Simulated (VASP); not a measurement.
Calculation: PBEsol GGA, VASP's PBE PAW potentials (set 64) (plane waves; VASP 6.6.1).

The input files of a VASP run:

**POSCAR**
```
BAs
1
    3.4482539445     0.0000000000     0.0000000000
    0.0000000000     3.3806411221     0.0000000000
    0.0000000000     0.0000000000     4.7492758518
B As
2 2
Direct
  0.0000000000   1.0000000000   0.0009094657
  0.5000000000   0.5000000000   0.5009094657
  0.5000000000   0.0000000000   0.2490905343
  1.0000000000   0.5000000000   0.7490905343
```

**INCAR**
```
SYSTEM = BAs
PREC = Accurate
ENCUT = 620
EDIFF = 1E-6
NELM = 100
ALGO = Normal
LREAL = .FALSE.
LASPH = .TRUE.
ISMEAR = 0
SIGMA = 0.05
GGA = PS
LMAXMIX = 4
LWAVE = .FALSE.
LCHARG = .FALSE.
IBRION = 2
ISIF = 3
NSW = 30
EDIFFG = -0.01
LATTICE_CONSTRAINTS = .FALSE. .FALSE. .TRUE.
```

KPOINTS:
```
Automatic mesh
0
Gamma
7 7 5
0 0 0
```

POTCAR, in this order: B As (PBE.64 set). Program: vasp_std.

What VASP printed:

File OSZICAR:
```
       N       E                     dE             d eps       ncg     rms          rms(c)
DAV:   1     0.525521450661E+02    0.52552E+02   -0.77537E+03  1152   0.136E+03
DAV:   2    -0.217061842355E+02   -0.74258E+02   -0.68755E+02  1568   0.187E+02
DAV:   3    -0.254944156817E+02   -0.37882E+01   -0.37449E+01  1488   0.440E+01
DAV:   4    -0.255429385582E+02   -0.48523E-01   -0.48396E-01  1464   0.488E+00
DAV:   5    -0.255438466074E+02   -0.90805E-03   -0.90746E-03  1464   0.557E-01    0.669E+00
DAV:   6    -0.245298018585E+02    0.10140E+01   -0.19653E+00  1364   0.831E+00    0.338E+00
DAV:   7    -0.244029693826E+02    0.12683E+00   -0.33025E-01  1640   0.349E+00    0.123E+00
DAV:   8    -0.243846794596E+02    0.18290E-01   -0.32506E-02  1416   0.127E+00    0.158E-01
DAV:   9    -0.243848309831E+02   -0.15152E-03   -0.14136E-03  1456   0.291E-01    0.663E-02
DAV:  10    -0.243849506868E+02   -0.11970E-03   -0.35816E-04  1440   0.116E-01    0.248E-02
DAV:  11    -0.243849523429E+02   -0.16561E-05   -0.42059E-05  1544   0.477E-02    0.133E-02
DAV:  12    -0.243849518398E+02    0.50315E-06   -0.31139E-06  1380   0.123E-02
   1 F= -.24384952E+02 E0= -.24384952E+02  d E =-.243850E+02
```

File OUTCAR:
```
------------------------ aborting loop because EDIFF is reached ----------------------------------------
  FORCE on cell =-STRESS in cart. coord.  units (eV):
  Direction    XX          YY          ZZ          XY          YZ          ZX
  --------------------------------------------------------------------------------------
  Total       -2.0309477     -0.0938813     -0.0012928      0.0000000      0.0000000      0.0000000
  in kB      -58.7737797     -2.7168407     -0.0374125      0.0000000      0.0000000      0.0000000
  external PRESSURE =     -20.5093443 kB  Pullay stress =       0.0000000 kB
  volume of cell :       55.36
      direct lattice vectors                 reciprocal lattice vectors
     3.448253944  0.000000000  0.000000000     0.290001843  0.000000000  0.000000000
     0.000000000  3.380641122  0.000000000     0.000000000  0.295801880  0.000000000
     0.000000000  0.000000000  4.749275852     0.000000000  0.000000000  0.210558416
  FREE ENERGIE OF THE ION-ELECTRON SYSTEM (eV)
  ---------------------------------------------------
  free  energy   TOTEN  =       -24.3849518398 eV

  energy  without entropy=      -24.3849518398  energy(sigma->0) =      -24.38495184

 reached required accuracy - stopping structural energy minimisation
```
(Selected blocks of OUTCAR.)

OUTCAR:
```
 val. band max:        5.9717969007   @ k =   0.0000   0.0000   0.0000

 cond. band min:       6.7926188787   @ k =   0.0000   0.0000   0.2000


 Fermi energy:         6.2104917519

 k-point     1 :       0.0000    0.0000    0.0000
  band No.  band energies     occupation
      1      -9.4220      2.00000
      2      -5.2244      2.00000
      3      -2.4813      2.00000
      4       1.5852      2.00000
      5       1.8803      2.00000
      6       5.7505      2.00000
      7       5.8958      2.00000
      8       5.9718      2.00000
      9       6.8830      0.00000
     10       7.2934      0.00000
     11       8.9830      0.00000
     12       8.9843      0.00000

 k-point     2 :       0.1429    0.0000    0.0000
  band No.  band energies     occupation
      1      -9.2092      2.00000
      2      -5.2208      2.00000
      3      -2.3529      2.00000
      4       0.6721      2.00000
      5       2.0695      2.00000
      6       4.2656      2.00000
      7       4.9631      2.00000
      8       5.7348      2.00000
      9       7.4856      0.00000
     10       8.5076      0.00000
     11       9.4119      0.00000
     12       9.5092      0.00000

 k-point     3 :       0.2857    0.0000    0.0000
  band No.  band energies     occupation
      1      -8.5838      2.00000
      2      -5.4925      2.00000
      3      -2.0184      2.00000
      4      -0.1487      2.00000
      5       2.0463      2.00000
      6       2.6144      2.00000
      7       3.1992      2.00000
      8       5.2198      2.00000
      9       8.0426      0.00000
     10       9.7945      0.00000
     11      10.1887      0.00000
     12      10.9660      0.00000

 k-point     4 :       0.4286    0.0000    0.0000
  band No.  band energies     occupation
      1      -7.6001      2.00000
      2      -6.4225      2.00000
      3      -1.2772      2.00000
      4       0.1205      2.00000
      5       0.3079      2.00000
      6       1.5494      2.00000
...
```

The compound is BAs in the zinc blende structure. This cell is strained bulk without a surface, standing for a (001) film held at an in-plane strain of +2 % along a and 0 % along b. It holds two primitive cells, so its Brillouin zone is folded: the zinc blende X point along c falls on Γ, and the conduction band minimum listed near Γ belongs near X in the primitive cell's zone. Band edges are those on the k-mesh.
